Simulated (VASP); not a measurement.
# TaN: Cu into a neighbouring Ta vacancy, part 2 of 5

Aim: the barrier for one hop in TaN: Cu into a neighbouring Ta vacancy. The start is a cell from a database of measured crystal structures.

VASP 6.6.1, plane waves and PAW; the level of theory is named at each step.

So far. Step 2 (Relax the host): The run ended after 3 ionic steps, 0.005 eV below its first step, once forces and stress met EDIFFG = -0.02.

## Step 4: Going on with the relaxation

Level of this step: PBEsol, no spin polarisation; plane waves and PAW (Cu, Ta, N) (VASP).

The relaxation goes on from its last finished geometry.

Contents of INCAR:

```
SYSTEM = Ta25CuN27
PREC = Normal
ENCUT = 400
EDIFF = 1E-05
NELM = 120
ISMEAR = 1
SIGMA = 0.15
LREAL = Auto
ALGO = Fast
GGA = PS
NBANDS = 174
LASPH = .TRUE.
LORBIT = 11
LWAVE = .FALSE.
LCHARG = .FALSE.
KPAR = 6
IBRION = 2
NSW = 60
ISIF = 2
EDIFFG = -0.05
POTIM = 0.25
MAXMIX = 40
ISYM = 0
```

Contents of POSCAR:

```
Ta25CuN27
1.0
    8.7748913130      0.0000000000      0.0000000000
   -4.3874456565      7.5992787924      0.0000000000
    0.0000000000      0.0000000000      8.6056588401
Cu Ta N
1 25 27
Direct
    0.0007848701      0.9990437551      0.3644242277
    0.9996831572      0.9993183204      0.8336157483
    0.9951136477      0.3281636152      0.1681888553
    0.9961374121      0.3294793585      0.5034069994
    0.9961833077      0.3314064508      0.8354686467
    0.9963008819      0.6667674498      0.1670256749
    0.9964786516      0.6666618938      0.5027944367
    0.9967247540      0.6640960814      0.8346348205
    0.3332290568      0.0045351439      0.1674479005
    0.3338524128      0.0051686939      0.5030226529
    0.3353881063      0.0027441748      0.8347020761
    0.3319261293      0.3283129470      0.1676290324
    0.3339787712      0.3299354207      0.5034326640
    0.3343023684      0.3315765545      0.8353762138
    0.3327414489      0.6659828650      0.1676651830
    0.3339372394      0.6668504435      0.5018184440
    0.3330057029      0.6667553935      0.8343147502
    0.6721244663      0.0036319681      0.1680045268
    0.6716466360      0.0039391673      0.5034219054
    0.6673800361      0.0022062295      0.8354224789
    0.6666432278      0.3333124546      0.1689665995
    0.6671583429      0.3339833366      0.5026928113
    0.6661156389      0.3330347509      0.8354470210
    0.6706369490      0.6662469742      0.1677071253
    0.6723339827      0.6675325845      0.5029983308
    0.6677149300      0.6643613317      0.8350849575
    0.2314566157      0.1157643995      0.9944604026
    0.2497964284      0.1251153144      0.3366683111
    0.2348406515      0.1179666972      0.6755629434
    0.2203909265      0.4426812506      0.0030660802
    0.2201621859      0.4412208337      0.3348706569
    0.2214537303      0.4436515836      0.6660693213
    0.2220100449      0.7783185232      0.0022456328
    0.2214711126      0.7801642481      0.3344630549
    0.2221418436      0.7785275691      0.6659112412
    0.5546527039      0.1094815409      0.0040775799
    0.5548095991      0.1085347564      0.3353442997
    0.5551349029      0.1103596693      0.6676238067
    0.5540141348      0.4441354358      0.0040939058
    0.5546450230      0.4463820707      0.3360784662
    0.5554471058      0.4454126998      0.6673936358
    0.5559335493      0.7774091640      0.0028234616
    0.5601403789      0.7799807166      0.3347107086
    0.5575188691      0.7786596098      0.6665846107
    0.8839045858      0.1146007554      0.9946324305
    0.8757258086      0.1242178311      0.3367675216
    0.8823683753      0.1171314837      0.6761933144
    0.8891240666      0.4441929423      0.0039659071
    0.8914275385      0.4455172239      0.3353883084
    0.8895324777      0.4446053366      0.6675243886
    0.8837770600      0.7672985167      0.9944356858
    0.8759165111      0.7497086855      0.3347693921
    0.8836014364      0.7654648620      0.6762846288
```

Contents of KPOINTS:

```
Automatic mesh
0
Gamma
3 3 2
0 0 0
```

Potentials, in the order of the species: Cu, Ta and N (PBE family, release 64).

Command:

```console
mpirun -np 6 vasp_std
```

Log:

```text
[... set-up lines as in an earlier step ...]
 entering main loop
       N       E                     dE             d eps       ncg     rms          rms(c)
DAV:   1     0.138150590046E+04    0.13815E+04   -0.10692E+05  3480   0.120E+03
DAV:   2    -0.461762082806E+03   -0.18433E+04   -0.17281E+04  4076   0.301E+02
DAV:   3    -0.677339328283E+03   -0.21558E+03   -0.20698E+03  4648   0.105E+02
DAV:   4    -0.689764720205E+03   -0.12425E+02   -0.12234E+02  5552   0.294E+01
DAV:   5    -0.690118791882E+03   -0.35407E+00   -0.35025E+00  4520   0.320E+00    0.132E+02
RMM:   6    -0.663414013788E+03    0.26705E+02   -0.71948E+02  4742   0.668E+01    0.687E+01
RMM:   7    -0.603069122335E+03    0.60345E+02   -0.20158E+02  4510   0.418E+01    0.406E+01
RMM:   8    -0.626699421699E+03   -0.23630E+02   -0.34765E+01  4092   0.115E+01    0.189E+01
RMM:   9    -0.616965230656E+03    0.97342E+01   -0.19399E+01  4006   0.158E+01    0.564E+00
RMM:  10    -0.616652970919E+03    0.31226E+00   -0.83434E+00  4636   0.506E+00    0.208E+00
RMM:  11    -0.616620068125E+03    0.32903E-01   -0.12355E+00  4379   0.302E+00    0.237E+00
RMM:  12    -0.616577650733E+03    0.42417E-01   -0.90438E-01  4566   0.159E+00    0.146E+00
RMM:  13    -0.616550608221E+03    0.27043E-01   -0.13487E-01  4290   0.995E-01    0.333E-01
RMM:  14    -0.616556480929E+03   -0.58727E-02   -0.62740E-02  4588   0.412E-01    0.598E-01
RMM:  15    -0.616553943669E+03    0.25373E-02   -0.13847E-02  4636   0.254E-01    0.257E-01
RMM:  16    -0.616553624750E+03    0.31892E-03   -0.78088E-03  4219   0.116E-01    0.126E-01
RMM:  17    -0.616553566847E+03    0.57903E-04   -0.24379E-03  4376   0.104E-01    0.930E-02
RMM:  18    -0.616553521012E+03    0.45834E-04   -0.54205E-04  4215   0.456E-02    0.453E-02
RMM:  19    -0.616553489340E+03    0.31673E-04   -0.14031E-04  3193   0.355E-02    0.160E-02
RMM:  20    -0.616553490768E+03   -0.14283E-05   -0.49926E-05  2494   0.173E-02
   1 F= -.61655349E+03 E0= -.61654460E+03  d E =-.616553E+03
 curvature:   0.00 expect dE= 0.000E+00 dE for cont linesearch  0.000E+00
 trial: gam= 0.00000 g(F)=  0.319E-01 g(S)=  0.000E+00 ort = 0.000E+00 (trialstep = 0.100E+01)
 search vector abs. value=  0.319E-01
 bond charge predicted
       N       E                     dE             d eps       ncg     rms          rms(c)
DAV:   1    -0.616570010527E+03   -0.16521E-01   -0.18871E+00  4240   0.322E+00    0.356E-01
RMM:   2    -0.616572986222E+03   -0.29757E-02   -0.38330E-02  4532   0.543E-01    0.216E-01
RMM:   3    -0.616572870063E+03    0.11616E-03   -0.63141E-03  4485   0.161E-01    0.129E-01
RMM:   4    -0.616572778659E+03    0.91403E-04   -0.16921E-03  4401   0.101E-01    0.637E-02
RMM:   5    -0.616572763385E+03    0.15274E-04   -0.46973E-04  4029   0.439E-02    0.402E-02
RMM:   6    -0.616572757273E+03    0.61120E-05   -0.18292E-04  3837   0.384E-02    0.186E-02
RMM:   7    -0.616572754812E+03    0.24611E-05   -0.46970E-05  2542   0.172E-02
   2 F= -.61657275E+03 E0= -.61656359E+03  d E =-.192640E-01
[...]
3 F= -.61657364E+03 E0= -.61656440E+03  d E =-.201498E-01
[...]
4 F= -.61657975E+03 E0= -.61657074E+03  d E =-.610941E-02
[...]
5 F= -.61658265E+03 E0= -.61657390E+03  d E =-.901337E-02
[...]
6 F= -.61658273E+03 E0= -.61657401E+03  d E =-.908542E-02
 curvature:  -1.47 expect dE=-0.475E-02 dE for cont linesearch -0.136E-07
 trial: gam= 0.44813 g(F)=  0.322E-02 g(S)=  0.000E+00 ort = 0.909E-05 (trialstep = 0.133E+01)
 search vector abs. value=  0.503E-02
 bond charge predicted
       N       E                     dE             d eps       ncg     rms          rms(c)
DAV:   1    -0.616584480660E+03   -0.17566E-02   -0.61543E-01  3648   0.195E+00    0.187E-01
RMM:   2    -0.616585395334E+03   -0.91467E-03   -0.10792E-02  4385   0.322E-01    0.139E-01
RMM:   3    -0.616585326029E+03    0.69305E-04   -0.22689E-03  4334   0.105E-01    0.101E-01
RMM:   4    -0.616585321079E+03    0.49494E-05   -0.60277E-04  4289   0.537E-02    0.890E-02
RMM:   5    -0.616585286593E+03    0.34486E-04   -0.17413E-04  3947   0.369E-02    0.606E-02
RMM:   6    -0.616585282953E+03    0.36403E-05   -0.89739E-05  3149   0.250E-02
   7 F= -.61658528E+03 E0= -.61657681E+03  d E =-.255697E-02
 trial-energy change:   -0.002557  1 .order   -0.002483   -0.004272   -0.000695
 step:   1.5504(harm=  1.5829)  dis= 0.00457  next Energy=  -616.585342 (dE=-0.262E-02)
 reached required accuracy - stopping structural energy minimisation
```

Wall time 24 min (6 MPI ranks of AMD EPYC 7R43, shared host); peak memory 4 GiB; 2.4 h of CPU time.

Parts of OUTCAR (step 4):

```text
 Found     10 irreducible k-points:

   k-points           NKPTS =     10   k-points in BZ     NKDIM =     10   number of bands    NBANDS=    174

   dimension x,y,z NGX =    48 NGY =   48 NGZ =   42
   dimension x,y,z NGXF=    96 NGYF=   96 NGZF=   84

   ENCUT  =  400.0 eV  29.40 Ry    5.42 a.u.  14.31 14.31 14.03*2*pi/ulx,y,z

   NELECT =     271.0000    total number of electrons

 E-fermi :   7.8671

 k-point     1 :       0.0000    0.0000    0.0000
  band No.  band energies     occupation
    ...
    128       7.0154      2.00000
    129       7.0976      2.00000
    130       7.0987      2.00000
    131       7.2313      2.00000
    132       7.8841      0.80934
    133       7.9762      0.06196
    134       7.9765      0.06056
    135       7.9973     -0.01085
    136       7.9980     -0.01278
    137       8.6512     -0.00000
    ...

 k-point     2 :       0.3333   -0.0000    0.0000
  band No.  band energies     occupation
    ...
    132       7.3856      2.00006
    133       7.3980      2.00009
    134       7.7169      2.05058
    135       7.7486      1.97488
    136       7.9037      0.60085
    137       8.1336     -0.03069
    138       8.1746     -0.01357
    139       8.5785     -0.00000
    140       8.8132     -0.00000
    141       9.0213     -0.00000
    ...

  Total      -16.5690527    -16.4749586    -24.1106297      0.0103105      0.1003917     -0.0044843
  in kB      -46.2604670    -45.9977582    -67.3164006      0.0287867      0.2802916     -0.0125201
  external PRESSURE =     -53.1915419 kB  Pullay stress =       0.0000000 kB

  energy-cutoff  :      400.00
  volume of cell :      573.85
      direct lattice vectors                 reciprocal lattice vectors
     8.774891313  0.000000000  0.000000000     0.113961525  0.065795717  0.000000000
    -4.387445656  7.599278792  0.000000000     0.000000000  0.131591435  0.000000000
     0.000000000  0.000000000  8.605658840     0.000000000  0.000000000  0.116202608

 POSITION                                       TOTAL-FORCE (eV/Angst)
 -----------------------------------------------------------------------------------
     -4.38145      7.59506      3.13551        -0.013047      0.022994     -0.009428
      4.38821      7.59765      7.19399        -0.001142     -0.004841      0.006388
      7.29931      2.49831      1.43882        -0.000588      0.015912      0.012834
      7.29928      2.49862      4.32902         0.005662      0.006067      0.003497
      7.29144      2.52391      7.18926         0.005943      0.006765     -0.002173
      5.81626      5.06761      1.43757         0.015025     -0.002245      0.012632
      5.81536      5.07001      4.32751         0.000850     -0.000093      0.010669
      5.83380      5.05021      7.18787         0.006688     -0.008055      0.005681
      2.90400      0.02733      1.43864         0.025768      0.004013      0.001114
      2.90393      0.02921      4.32847         0.002823     -0.002235      0.005062
      2.92902      0.02171      7.18892         0.019647     -0.014149     -0.004295
      1.47708      2.50017      1.43823         0.004348      0.004073      0.018618
      1.47779      2.49985      4.32874         0.002666     -0.003588      0.005018
      1.48401      2.52427      7.18900         0.000390      0.010726     -0.005418
      0.00128      5.06563      1.44690        -0.010739     -0.011828      0.007626
      0.00182      5.06674      4.31959        -0.006148     -0.018689      0.000457
      0.00068      5.06509      7.18470        -0.000370      0.002299     -0.006753
      5.87193      0.02672      1.43938         0.000040      0.002907     -0.001694
      5.87344      0.02924      4.32893         0.001410     -0.017701      0.009092
      5.84657      0.02091      7.18934        -0.004087     -0.011211     -0.003533
      4.38818      2.53078      1.45192         0.006732      0.009108     -0.003799
      4.38867      2.53261      4.31884         0.002531     -0.006630     -0.020266
      4.38806      2.53155      7.18835        -0.000424     -0.000796     -0.015266
      2.96205      5.06848      1.43753        -0.021493     -0.009364      0.014784
      2.96362      5.07028      4.32789        -0.018041     -0.005546      0.006392
      2.94333      5.04996      7.18811        -0.017666     -0.003603      0.006077
      1.52676      0.87970      8.56544         0.023879      0.019835      0.004167
      1.64880      0.95144      2.88403        -0.037192     -0.025500      0.002083
      1.52816      0.88152      5.81916        -0.001232     -0.002968      0.011535
     -0.00027      3.36509      0.03001         0.010278      0.009922     -0.012261
      0.00105      3.34598      2.88399         0.000483     -0.000738     -0.008324
      0.00057      3.36448      5.73719         0.002168      0.001840     -0.009561
     -1.47122      5.91465      0.02964         0.005060     -0.001294     -0.013043
     -1.48760      5.92596      2.88207        -0.002664     -0.010675      0.013206
     -1.47230      5.91698      5.73582         0.001376     -0.011233      0.004160
      4.38822      0.83555      0.03055        -0.005016      0.006745     -0.012610
      4.38933      0.82507      2.88566        -0.007321     -0.004920     -0.005773
      4.38854      0.83734      5.74194        -0.002479     -0.006523     -0.010306
[...]
-----------------------------------------------------------------------------------
    total drift:                               -0.003420      0.009747      0.041481

  FREE ENERGIE OF THE ION-ELECTRON SYSTEM (eV)
  ---------------------------------------------------
  free  energy   TOTEN  =      -616.5852829529 eV

  energy  without entropy=     -616.5598648605  energy(sigma->0) =     -616.57681026

 total charge
# of ion       s       p       d       tot
------------------------------------------
    1        0.421   0.506   9.141  10.068
    2        0.552   0.879   3.459   4.890
    3        0.583   0.987   3.646   5.216
    4        0.582   0.990   3.644   5.216
    5        0.593   1.028   3.748   5.369
    6        0.583   0.988   3.647   5.218
    7        0.581   0.990   3.644   5.215
    8        0.593   1.028   3.748   5.370
    9        0.583   0.987   3.646   5.216
   10        0.582   0.990   3.645   5.217
   11        0.593   1.028   3.748   5.369
   12        0.583   0.988   3.647   5.218
   13        0.582   0.990   3.645   5.217
   14        0.593   1.028   3.748   5.369
   15        0.570   0.964   3.637   5.172
   16        0.569   0.961   3.638   5.169
   17        0.576   0.956   3.644   5.175
   18        0.583   0.987   3.646   5.216
   19        0.582   0.990   3.645   5.216
   20        0.593   1.028   3.748   5.369
   21        0.585   0.993   3.688   5.265
   22        0.584   0.992   3.693   5.269
   23        0.581   0.978   3.713   5.271
   24        0.583   0.988   3.647   5.218
   25        0.582   0.990   3.644   5.216
   26        0.593   1.029   3.749   5.370
   27        1.245   2.435   0.000   3.680
   28        1.246   2.471   0.000   3.716
   29        1.245   2.435   0.000   3.680
   30        1.237   2.443   0.000   3.680
   31        1.235   2.435   0.000   3.671
   32        1.236   2.443   0.000   3.680
   33        1.237   2.443   0.000   3.680
   34        1.235   2.435   0.000   3.671
   35        1.236   2.443   0.000   3.680
   36        1.239   2.449   0.000   3.688
   37        1.238   2.439   0.000   3.677
[...]
--------------------------------------------------
tot         48.463  91.266 100.847 240.576

[... 1 part as in an earlier step ...]

[... 7 further parts left out ...]
```

This run has no spin polarisation, although Cu can carry a moment. Its electron count is odd, so without a moment it is a metal by construction.

Relaxation path:

```tsv
step	energy less that of the first step (eV)	largest force (eV/Å)
1	0.0000	0.3257
2	-0.0193	0.1584
3	-0.0201	0.1439
4	-0.0263	0.0972
5	-0.0292	0.0871
6	-0.0292	0.0941
7	-0.0318	0.0451
```

The atoms that moved most (Å):

```tsv
atom	dx	dy	dz	length
N47	0.020	-0.010	0.001	0.022
N29	-0.015	-0.015	0.005	0.022
Ta2	0.001	0.004	0.020	0.020
N53	-0.007	0.017	-0.001	0.019
N46	-0.006	0.004	-0.013	0.015
N28	0.006	0.001	-0.013	0.014
Ta3	0.007	0.005	-0.009	0.012
Ta18	-0.010	-0.001	-0.006	0.012
```

This step gave:

```yaml
electronic_cycles: 53
electrons: 271
free_energy_toten: -616.5853 eV
energy_at_zero_smearing: -616.5768 eV
fermi_energy: 7.867 eV
```

The run ended after 7 ionic steps, 0.032 eV below its first step, once the forces on the free atoms met EDIFFG = -0.05.

## Step 5: Relax the end

The end state is relaxed in the same way, so that both ends share their errors.

Edit INCAR of step 4 so:

```diff
@@ -20,3 +20,3 @@
 EDIFFG = -0.05
-POTIM = 0.25
+POTIM = 0.4
 MAXMIX = 40
```

Contents of POSCAR:

```
Ta25CuN27
1.0
    8.7748913130      0.0000000000      0.0000000000
   -4.3874456565      7.5992787924      0.0000000000
    0.0000000000      0.0000000000      8.6056588401
Cu Ta N
1 25 27
Direct
    0.0011801810      0.0023675047      0.1661166488
   -0.0011297962      0.0006092975      0.8349605225
    0.0041082352      0.3385245466      0.1671527828
   -0.0015160170      0.3330017777      0.4998315096
    0.0002083235      0.3332543052      0.8337376392
   -0.0027165318      0.6688501080      0.1653309427
   -0.0018346732      0.6683451185      0.5030615344
    0.0013357967      0.6670908104      0.8311668047
    0.3410366421      0.0023166899      0.1640188865
    0.3316708160      0.0002289145      0.4963867238
    0.3331135820     -0.0012081977      0.8361832501
    0.3319584862      0.3261976945      0.1667635857
    0.3311069406      0.3362537104      0.5003906868
    0.3331816628      0.3305301075      0.8375827005
    0.3365363987      0.6638643717      0.1675331085
    0.3317677058      0.6666046347      0.4970585936
    0.3363136311      0.6641159523      0.8326452191
    0.6669575275     -0.0017042688      0.1661104921
    0.6652063786     -0.0003512458      0.4972795979
    0.6653961375     -0.0005445067      0.8325577367
    0.6664101788      0.3325619385      0.1684171693
    0.6657502095      0.3329736950      0.4984550135
    0.6638026538      0.3300054049      0.8345390165
    0.6630811216      0.6647037004      0.1675015700
    0.6670577075      0.6656136332      0.4953071209
    0.6679666767      0.6673497933      0.8300508857
    0.2230553765      0.1092659365     -0.0026173199
    0.2222055628      0.1106414075      0.3338042420
    0.2209470918      0.1158805903      0.6652660566
    0.2195273270      0.4460731310     -0.0008245833
    0.2225157540      0.4435506532      0.3331944936
    0.2217998639      0.4424793819      0.6682440929
    0.2200067778      0.7754889102      0.0001790274
    0.2229351251      0.7771748802      0.3313287923
    0.2213184145      0.7731448940      0.6642708847
    0.5538545998      0.1075290359      0.0000650601
    0.5566131745      0.1134764403      0.3312073128
    0.5545674089      0.1119879882      0.6609551607
    0.5617019021      0.4426057154     -0.0016961747
    0.5574658484      0.4443396138      0.3291978484
    0.5581100716      0.4466956523      0.6656209681
    0.5555532376      0.7790568060     -0.0021120527
    0.5568170040      0.7783022973      0.3317647547
    0.5520857566      0.7771840219      0.6646321397
    0.8913609376      0.1114903191      0.0018176052
    0.8895416787      0.1118030218      0.3315136030
    0.8927600330      0.1158081312      0.6659469367
    0.8873301195      0.4440290452     -0.0011185205
    0.8874719069      0.4448081464      0.3326572258
    0.8921686788      0.4444449751      0.6674194550
    0.8906629972      0.7769862399      0.0033390507
    0.8863831429      0.7756503978      0.3324821096
    0.8867834068      0.7740897483      0.6665851046
```

KPOINTS is that of step 4.

Command:

```console
mpirun -np 6 vasp_std
```

Log:

```text
[... set-up lines as in an earlier step ...]
 entering main loop
       N       E                     dE             d eps       ncg     rms          rms(c)
DAV:   1     0.136048065240E+04    0.13605E+04   -0.10690E+05  3480   0.120E+03
DAV:   2    -0.459104682791E+03   -0.18196E+04   -0.17066E+04  4092   0.299E+02
DAV:   3    -0.671803482251E+03   -0.21270E+03   -0.20385E+03  4610   0.104E+02
DAV:   4    -0.684358331063E+03   -0.12555E+02   -0.12313E+02  5552   0.291E+01
[...]
RMM:  22    -0.613769938699E+03   -0.33801E-04   -0.80995E-05  2880   0.264E-02    0.555E-02
RMM:  23    -0.613769908152E+03    0.30547E-04   -0.43991E-05  2545   0.265E-02    0.199E-02
RMM:  24    -0.613769905245E+03    0.29075E-05   -0.40624E-05  2593   0.120E-02
   1 F= -.61376991E+03 E0= -.61375605E+03  d E =-.613770E+03
[... from here on, the cycles between the ionic steps are left out ...]
   2 F= -.61541195E+03 E0= -.61540048E+03  d E =-.164204E+01
   3 F= -.61547055E+03 E0= -.61545982E+03  d E =-.170065E+01
   4 F= -.61585290E+03 E0= -.61584522E+03  d E =-.382351E+00
   5 F= -.61589122E+03 E0= -.61588494E+03  d E =-.420665E+00
   6 F= -.61597149E+03 E0= -.61596561E+03  d E =-.802763E-01
   7 F= -.61597299E+03 E0= -.61596714E+03  d E =-.817702E-01
   8 F= -.61603259E+03 E0= -.61602613E+03  d E =-.596024E-01
   9 F= -.61606311E+03 E0= -.61605539E+03  d E =-.901259E-01
  10 F= -.61610316E+03 E0= -.61609466E+03  d E =-.400463E-01
  11 F= -.61620716E+03 E0= -.61619607E+03  d E =-.144048E+00
  12 F= -.61631147E+03 E0= -.61629697E+03  d E =-.248359E+00
  13 F= -.61636434E+03 E0= -.61634931E+03  d E =-.528692E-01
[...]
hard stop encountered!  aborting job ...
[...]
soft stop encountered!  aborting job ...
  14 F= -.61645198E+03 E0= -.61643758E+03  d E =-.432113E-01
 deleting file STOPCAR
```

Run time: 50 min. Hardware: 6 MPI ranks; peak memory 4.2 GiB.

The stop cut the electronic loop of the last step short, so that step is set aside; the step before it may be unsound too where the loop had begun to diverge.

The run met its time limit with a largest force of 0.50 eV/Å at its last finished step, so it is continued.

(Continued in part 3 of 5.)

[Lines on the potential files, build, host, timing and source positions are cut from VASP's logs without a mark.]

[Logs are printed without paths, hosts, clocks, repeated set-up lines and the standing remarks that a program may print on its own settings, such as how far it seeks lower states.]

[Hosts, paths, dates, database ids (printed as entryN), source tags and the programs' standing remarks are cut or masked in the printed files.]

[Runs that stopped without an error message from VASP are left out.]
